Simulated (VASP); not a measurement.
# NaLiH2 (CuAu-ordered zincblende type (invented)) (P-4m2) in VASP: a series of runs

NaLiH2 (CuAu-ordered zincblende type (invented)) is run at these levels: PBE; tasks: single point, relaxation of the atoms.

All numbers are computed with VASP 6.6.1; they aren't measurements. Logs are shortened: lines on timing, memory, paths and dates and some standing lists are left out, and cuts for length are marked.

### Step 1. The cell of the first run

Symmetry: P-4m2, No. 115, tetragonal system. The conventional cell has a = 3.390 Å, b = 3.390 Å, c = 4.780 Å, α = 90.00°, β = 90.00°, γ = 90.00°. Li (site symmetry -4m2) has 4 H at 1.96 Å within 2.6 Å. Na (site symmetry -4m2) has 4 H at 2.20 Å within 2.9 Å. H (site symmetry 2mm) has 2 Li at 1.96 Å and 2 Na at 2.20 Å within 2.6 Å.

### Step 2. Single point, PBE (strain hydro of +0.005, then relaxed in part)

INCAR

```
SYSTEM = NaLiH2
PREC = Accurate
ENCUT = 520
EDIFF = 1E-6
ISMEAR = 0
SIGMA = 0.01
LREAL = .FALSE.
LASPH = .TRUE.
NELM = 80
ALGO = Normal
ISIF = 2
LWAVE = .FALSE.
LCHARG = .FALSE.
GGA = PE
NBANDS = 14
```

KPOINTS

```
regular mesh
0
G
  6 6 4
  0 0 0
```

POSCAR

```
NaLiH2
1.0
    3.3904096688      0.0000000000      0.0000000000
    0.0000000000      3.3904096688      0.0000000000
    0.0000000000      0.0000000000      4.7800388926
Li Na H
1 1 2
Direct
    0.0000000000      0.0000000000      0.0000000000
    0.5000000000      0.5000000000      0.5000000000
    0.0000000000      0.5000000000      0.2055966422
    0.5000000000      0.0000000000      0.7944033578
```

Potentials or basis: VASP PAW PBE potentials, release 64 (Li_sv, Na_pv, H).

Run with:

```
$ cat potpaw_PBE.64/Li_sv/POTCAR potpaw_PBE.64/Na_pv/POTCAR potpaw_PBE.64/H/POTCAR > POTCAR
$ mpirun -np 1 vasp_std > vasp.out
```

OUTCAR:

```text
SYSTEM = NaLiH2
   PREC = Accurate
   ENCUT = 520
   EDIFF = 1E-6
   ISMEAR = 0
   LREAL = .FALSE.
   LASPH = .TRUE.
   NELM = 80
   ISIF = 2
   GGA = PE

 ion  position               nearest neighbor table
   1  0.000  0.000  0.000-
   2  0.500  0.500  0.500-
   3  0.000  0.500  0.206-
   4  0.500  0.000  0.794-

  LATTYP: Found a simple tetragonal cell.
 ALAT       =     3.3904096688
 C/A-ratio  =     1.4098705937

  Lattice vectors:

 A1 = (   3.3904096688,   0.0000000000,   0.0000000000)
 A2 = (   0.0000000000,   3.3904096688,   0.0000000000)
 A3 = (   0.0000000000,   0.0000000000,   4.7800388926)

Analysis of symmetry for initial positions (statically):
=====================================================================
 Subroutine PRICEL returns:
 Original cell was already a primitive cell.

 Routine SETGRP: Setting up the symmetry group for a
 simple tetragonal supercell.

 Subroutine GETGRP returns: Found  8 space group operations
 (whereof  8 operations were pure point group operations)
 out of a pool of 16 trial point group operations.

The static configuration has the point symmetry D_2d.

Analysis of symmetry for dynamics (positions and initial velocities):
=====================================================================
 Subroutine PRICEL returns:
 Original cell was already a primitive cell.

 Routine SETGRP: Setting up the symmetry group for a
 simple tetragonal supercell.

 Subroutine GETGRP returns: Found  8 space group operations
 (whereof  8 operations were pure point group operations)
 out of a pool of 16 trial point group operations.

The dynamic configuration has the point symmetry D_2d.

 Subroutine INISYM returns: Found  8 space group operations
 (whereof  8 operations are pure point group operations),
 and found     1 'primitive' translations

----------------------------------------------------------------------------------------

                                     Primitive cell

  volume of cell :      54.9460

  direct lattice vectors                    reciprocal lattice vectors
     3.390409669  0.000000000  0.000000000     0.294949607  0.000000000  0.000000000
     0.000000000  3.390409669  0.000000000     0.000000000  0.294949607  0.000000000
     0.000000000  0.000000000  4.780038893     0.000000000  0.000000000  0.209203319

  length of vectors
     3.390409669  3.390409669  4.780038893     0.294949607  0.294949607  0.209203319

  position of ions in fractional coordinates (direct lattice)
[... 97 lines left out ...]
   EFERMI =   0.00;   METHOD = LEGACY
   ISMEAR =     0;   SIGMA  =   0.01  broadening in eV -4-tet -1-fermi 0-gaus
   EFERMI_NEDOS =   21; number of points for ismear=-14 and -15
   IALGO  =     38    algorithm
   IMIX   =      4    mixing-type and parameters
     AMIX     =   0.40;   BMIX     =  1.00
     AMIX_MAG =   1.60;   BMIX_MAG =  1.00
  volume/ion in A,a.u.               =      13.74        92.70
  Fermi-wavevector in a.u.,A,eV,Ry     =   0.985878  1.863040 13.224265  0.971956
  Thomas-Fermi vector in A             =   2.117218
   LORBIT       =      0    0 simple, 1 ext, 2 COOP (PROOUT), +10 PAW based schemes
   GGA     = PE    functional components
   LHFCALC =     F    Hartree Fock is set to
   AEXX    =    0.0000 exact exchange contribution
   IVDW    =     0    specifies the selected vdW correction
   LEPSILON=     F    determine dielectric tensor
   LRPA    =     F    only Hartree local field effects (RPA)
 non-spin polarized calculation
 Gauss-broadening in eV      SIGMA  =   0.01
  energy-cutoff  :      520.00
  volume of cell :       54.95
 maximum number of plane-waves:      1508
 NGX is ok and might be reduce to    28
   NGX = 13   NGY = 13   NGZ = 17

 number of electron      11.9999984 magnetization

 Free energy of the ion-electron system (eV)
  ---------------------------------------------------
  ext. energy  EPLUGINS =         0.00000000
  ---------------------------------------------------
  free energy    TOTEN  =       -10.90000690 eV

  energy without entropy =      -10.90000690  energy(sigma->0) =      -10.90000690

 E-fermi :  -1.6978     XC(G=0):  -7.2181

 val. band max:       -1.7501982271   @ k =   0.1667   0.1667   0.0000
 cond. band min:       1.8504344306   @ k =   0.5000   0.0000   0.5000
 fundamental gap:      3.6006326577
 Fermi energy:        -1.6977598823

 k-point     1 :       0.0000    0.0000    0.0000
  band No.  band energies     occupation
      1     -45.6059      2.00000
      2     -23.6828      2.00000
      3     -23.6828      2.00000
      4     -23.6647      2.00000
      5      -5.0078      2.00000
      6      -1.8264      2.00000
      7       3.7076      0.00000
      8       6.3443      0.00000
      9       7.8952      0.00000
     10       7.8952      0.00000
     11       8.7147      0.00000
     12      12.7436      0.00000
     13      13.4101      0.00000
     14      13.9222      0.00000
[... 377 lines left out ...]
      1     -45.6039      2.00000
      2     -23.7374      2.00000
      3     -23.6783      2.00000
      4     -23.6587      2.00000
      5      -2.7472      2.00000
      6      -2.5010      2.00000
      7       1.8504      0.00000
      8       2.1283      0.00000
      9      10.3349      0.00000
     10      10.5049      0.00000
     11      10.7991      0.00000
     12      11.9261      0.00000
     13      12.8631      0.00000
     14      13.0501      0.00000

 [... further k-points ...]

------------------------ aborting loop because EDIFF is reached ----------------------------------------

  FORCE on cell =-STRESS in cart. coord.  units (eV):
  Direction    XX          YY          ZZ          XY          YZ          ZX
  --------------------------------------------------------------------------------------
  -------------------------------------------------------------------------------------
  Total       -0.1322130     -0.1322130     -0.1299077      0.0000000      0.0000000      0.0000000
  in kB       -3.8552181     -3.8552181     -3.7879977      0.0000000      0.0000000      0.0000000
  external PRESSURE =      -3.8328113 kB  Pullay stress =       0.0000000 kB

 VOLUME and BASIS-vectors are now :
 -----------------------------------------------------------------------------
  energy-cutoff  :      520.00
  volume of cell :       54.95
      direct lattice vectors                 reciprocal lattice vectors
     3.390409669  0.000000000  0.000000000     0.294949607  0.000000000  0.000000000
     0.000000000  3.390409669  0.000000000     0.000000000  0.294949607  0.000000000
     0.000000000  0.000000000  4.780038893     0.000000000  0.000000000  0.209203319

 POSITION                                       TOTAL-FORCE (eV/Angst)
 -----------------------------------------------------------------------------------
      0.00000      0.00000      0.00000         0.000000     -0.000000      0.000000
      1.69520      1.69520      2.39002        -0.000000      0.000000      0.000000
      0.00000      1.69520      0.98276        -0.000000     -0.000000     -0.002129
      1.69520      0.00000      3.79728        -0.000000     -0.000000      0.002129
 -----------------------------------------------------------------------------------
    total drift:                                0.000000      0.000000      0.000000

  FREE ENERGIE OF THE ION-ELECTRON SYSTEM (eV)
  ---------------------------------------------------
  free  energy   TOTEN  =       -10.9000068974 eV

  energy  without entropy=      -10.9000068974  energy(sigma->0) =      -10.90000690
```

OSZICAR:

```text
N       E                     dE             d eps       ncg     rms          rms(c)
DAV:   1     0.547099817189E+02    0.54710E+02   -0.54714E+03   846   0.837E+02
DAV:   2    -0.868873019044E+01   -0.63399E+02   -0.61476E+02   912   0.214E+02
DAV:   3    -0.117742023325E+02   -0.30855E+01   -0.30718E+01  1124   0.455E+01
DAV:   4    -0.118990280986E+02   -0.12483E+00   -0.12476E+00  1164   0.786E+00
DAV:   5    -0.119006400546E+02   -0.16120E-02   -0.16119E-02  1146   0.758E-01    0.484E+00
DAV:   6    -0.111056438912E+02    0.79500E+00   -0.60558E-01  1014   0.348E+00    0.228E+00
DAV:   7    -0.108838893128E+02    0.22175E+00   -0.72916E-01   996   0.320E+00    0.550E-01
DAV:   8    -0.108997554921E+02   -0.15866E-01   -0.38745E-02   972   0.134E+00    0.157E-01
DAV:   9    -0.108999619707E+02   -0.20648E-03   -0.40241E-03  1080   0.463E-01    0.438E-02
DAV:  10    -0.108999904161E+02   -0.28445E-04   -0.17425E-04  1092   0.126E-01    0.215E-02
DAV:  11    -0.109000086067E+02   -0.18191E-04   -0.91932E-05   972   0.505E-02    0.108E-02
DAV:  12    -0.109000065618E+02    0.20450E-05   -0.63088E-06   996   0.163E-02    0.269E-03
DAV:  13    -0.109000068974E+02   -0.33565E-06   -0.15461E-06   990   0.631E-03
   1 F= -.10900007E+02 E0= -.10900007E+02  d E =-.179052E-15
```

stdout:

```text
POSCAR found type information on POSCAR LiNaH
 POSCAR found :  3 types and       4 ions
 scaLAPACK will be used
 LDA part: xc-table for (Slater+PW92), standard interpolation
 POSCAR, INCAR and KPOINTS ok, starting setup
 FFT: planning ... GRIDC
 FFT: planning ... GRID_SOFT
 FFT: planning ... GRID
 WAVECAR not read
 entering main loop
```

It took 15 s on 1 thread of Intel Xeon Platinum 8259CL at 2.50GHz (Skylake/Cascade Lake), shared host; peak memory 0.17 GiB.

What came out:

* Free energy: -10.9000 eV
* Band gap on the k mesh: 3.60 eV (least direct gap 4.35 eV)

Forces in eV/Å, atoms in the order of the input:
```
Li   0.000  0.000  0.000
Na   0.000  0.000  0.000
H    0.000  0.000 -0.002
H    0.000  0.000  0.002
```

Levels at points of the mesh, in eV from the valence-band top:
```tsv
k point	band 3	band 4	band 5	band 6	band 7	band 8	band 9	band 10
(0.00, 0.00, 0.00)	-21.93	-21.91	-3.26	-0.08	5.46	8.09	9.65	9.65
(0.50, 0.00, 0.00)	-21.93	-21.91	-1.32	-0.94	4.93	5.92	8.53	8.69
(0.50, 0.50, 0.00)	-21.98	-21.90	-0.28	-0.28	5.51	5.99	8.36	8.36
(0.00, 0.00, 0.50)	-21.93	-21.92	-2.18	-1.87	6.41	8.52	10.18	10.18
(0.50, 0.00, 0.50)	-21.93	-21.91	-1.00	-0.75	3.60	3.88	12.09	12.26
(0.50, 0.50, 0.50)	-21.98	-21.90	-0.14	-0.14	5.55	6.36	6.36	6.89
```

Caveat: the cell differs from its parent crystal (strain hydro of +0.005, then relaxed in part); the cutoff is under 1.25 times the usual one of these potentials, so pressure, stress and relaxed cells hold a basis-set (Pulay) error.

### Step 3. Relaxation of the atoms, PBE (strain hydro of +0.005)

INCAR

```
SYSTEM = NaLiH2
PREC = Accurate
ENCUT = 520
EDIFF = 1E-7
ISMEAR = 0
SIGMA = 0.01
LREAL = .False.
LASPH = .True.
NELM = 100
ALGO = Normal
ISIF = 2
LWAVE = .False.
LCHARG = .False.
GGA = PE
IBRION = 2
NSW = 50
EDIFFG = -0.002
```

KPOINTS

```
regular mesh
0
Gamma
  6 6 4
  0 0 0
```

POSCAR: that of step 2 with these lines changed.

```diff
@@ -10,3 +10,3 @@
     0.5000000000      0.5000000000      0.5000000000
-    0.0000000000      0.5000000000      0.2055966422
-    0.5000000000      0.0000000000      0.7944033578
+    0.0000000000      0.5000000000      0.2051501329
+    0.5000000000      0.0000000000      0.7948498671
```

Potentials or basis: VASP PAW PBE potentials, release 64 (Li_sv, Na_pv, H).

Run with:

```
$ cat potpaw_PBE.64/Li_sv/POTCAR potpaw_PBE.64/Na_pv/POTCAR potpaw_PBE.64/H/POTCAR > POTCAR
$ mpirun -np 1 vasp_std > vasp.out
```

OUTCAR:

```text
SYSTEM = NaLiH2
   PREC = Accurate
   ENCUT = 520
   EDIFF = 1E-7
   ISMEAR = 0
   LREAL = .False.
   LASPH = .True.
   NELM = 100
   ISIF = 2
   GGA = PE
   IBRION = 2
   NSW = 50
   EDIFFG = -0.002

 ion  position               nearest neighbor table
   1  0.000  0.000  0.000-
   2  0.500  0.500  0.500-
   3  0.000  0.500  0.205-
   4  0.500  0.000  0.795-

  LATTYP: Found a simple tetragonal cell.
 ALAT       =     3.3904096688
 C/A-ratio  =     1.4098705937

  Lattice vectors:

 A1 = (   3.3904096688,   0.0000000000,   0.0000000000)
 A2 = (   0.0000000000,   3.3904096688,   0.0000000000)
 A3 = (   0.0000000000,   0.0000000000,   4.7800388926)

Analysis of symmetry for initial positions (statically):
=====================================================================
 Subroutine PRICEL returns:
 Original cell was already a primitive cell.

 Routine SETGRP: Setting up the symmetry group for a
 simple tetragonal supercell.

 Subroutine GETGRP returns: Found  8 space group operations
 (whereof  8 operations were pure point group operations)
 out of a pool of 16 trial point group operations.

The static configuration has the point symmetry D_2d.

[... 175 lines left out ...]
  in kB       -3.8402168     -3.8402168     -3.9069574      0.0000000      0.0000000     -0.0000000
  external PRESSURE =      -3.8624636 kB  Pullay stress =       0.0000000 kB
[... 63 lines left out ...]
--------------------------------------- Ionic step        3  -------------------------------------------

 number of electron      11.9999985 magnetization

 Free energy of the ion-electron system (eV)
  ---------------------------------------------------
  ext. energy  EPLUGINS =         0.00000000
  ---------------------------------------------------
  free energy    TOTEN  =       -10.90000697 eV

  energy without entropy =      -10.90000697  energy(sigma->0) =      -10.90000697

 E-fermi :  -1.6585     XC(G=0):  -7.2183

 val. band max:       -1.7493535536   @ k =   0.1667   0.1667   0.0000
 cond. band min:       1.8496966055   @ k =   0.5000   0.0000   0.5000
 fundamental gap:      3.5990501591
 Fermi energy:        -1.6585402891

 k-point     1 :       0.0000    0.0000    0.0000
  band No.  band energies     occupation
      1     -45.6030      2.00000
      2     -23.6852      2.00000
      3     -23.6852      2.00000
      4     -23.6668      2.00000
      5      -5.0080      2.00000
      6      -1.8252      2.00000
      7       3.7041      0.00000
      8       6.3429      0.00000
      9       7.8949      0.00000
     10       7.8949      0.00000
[... 287 lines left out ...]
 k-point    24 :       0.5000    0.0000    0.5000
  band No.  band energies     occupation
      1     -45.6010      2.00000
      2     -23.7397      2.00000
      3     -23.6807      2.00000
      4     -23.6608      2.00000
      5      -2.7478      2.00000
      6      -2.5006      2.00000
      7       1.8497      0.00000
      8       2.1292      0.00000
      9      10.3346      0.00000
     10      10.5023      0.00000

 [... further k-points ...]

------------------------ aborting loop because EDIFF is reached ----------------------------------------

  FORCE on cell =-STRESS in cart. coord.  units (eV):
  Direction    XX          YY          ZZ          XY          YZ          ZX
  --------------------------------------------------------------------------------------
  -------------------------------------------------------------------------------------
  Total       -0.1315945     -0.1315945     -0.1319536      0.0000000      0.0000000      0.0000000
  in kB       -3.8371839     -3.8371839     -3.8476552      0.0000000      0.0000000      0.0000000
  external PRESSURE =      -3.8406743 kB  Pullay stress =       0.0000000 kB
[... 19 lines left out ...]
  FREE ENERGIE OF THE ION-ELECTRON SYSTEM (eV)
  ---------------------------------------------------
  free  energy   TOTEN  =       -10.9000069731 eV

  energy  without entropy=      -10.9000069731  energy(sigma->0) =      -10.90000697

 reached required accuracy - stopping structural energy minimisation
```

CONTCAR:

```text
NaLiH2
   1.00000000000000
     3.3904096687999998    0.0000000000000000    0.0000000000000000
     0.0000000000000000    3.3904096687999998    0.0000000000000000
     0.0000000000000000    0.0000000000000000    4.7800388926000004
  Li              Na              H
     1     1     2
Direct
     0.0000000000000000    0.0000000000000000    0.0000000000000000
     0.5000000000000000    0.5000000000000000    0.5000000000000000
     0.0000000000000000    0.5000000000000000    0.2053326591786964
     0.5000000000000000    0.0000000000000000    0.7946673408213035

  0.00000000E+00  0.00000000E+00  0.00000000E+00
  0.00000000E+00  0.00000000E+00  0.00000000E+00
  0.00000000E+00  0.00000000E+00  0.00000000E+00
  0.00000000E+00  0.00000000E+00  0.00000000E+00
```

Wall time 19 s (1 thread of Intel Xeon Platinum 8259CL at 2.50GHz (Skylake/Cascade Lake), shared host); peak memory 0.17 GiB.

Results:

```
Free energy               : -10.9000 eV
Energy gained by relaxing : 0.0 meV/atom
Ionic steps               : 3
Band gap on the k mesh    : 3.60 eV (least direct gap 4.35 eV)
```

Final structure:
```cif
data_structure
_symmetry_space_group_name_H-M 'P 1'
_symmetry_Int_Tables_number 1
_cell_length_a 3.3904
_cell_length_b 3.3904
_cell_length_c 4.7800
_cell_angle_alpha 90.000
_cell_angle_beta 90.000
_cell_angle_gamma 90.000
_cell_volume 54.95
loop_
_atom_site_label
_atom_site_type_symbol
_atom_site_fract_x
_atom_site_fract_y
_atom_site_fract_z
_atom_site_occupancy
Li1 Li 0.00000 0.00000 0.00000 1
Na1 Na 0.50000 0.50000 0.50000 1
H1 H 0.00000 0.50000 0.20533 1
H2 H 0.50000 0.00000 0.79467 1
```

Levels at points of the mesh, in eV from the valence-band top:
```tsv
k point	band 4	band 5	band 6	band 7	band 8	band 9
(0.00, 0.00, 0.00)	-21.92	-3.26	-0.08	5.45	8.09	9.64
(0.50, 0.00, 0.00)	-21.91	-1.32	-0.94	4.93	5.92	8.53
(0.50, 0.50, 0.00)	-21.90	-0.28	-0.28	5.51	5.99	8.36
(0.00, 0.00, 0.50)	-21.92	-2.19	-1.87	6.41	8.53	10.18
(0.50, 0.00, 0.50)	-21.91	-1.00	-0.75	3.60	3.88	12.08
(0.50, 0.50, 0.50)	-21.90	-0.14	-0.14	5.55	6.36	6.36
```

Caveat: the cell differs from its parent crystal (strain hydro of +0.005); the cutoff is under 1.25 times the usual one of these potentials, so pressure, stress and relaxed cells hold a basis-set (Pulay) error. A k mesh can miss the band edges.
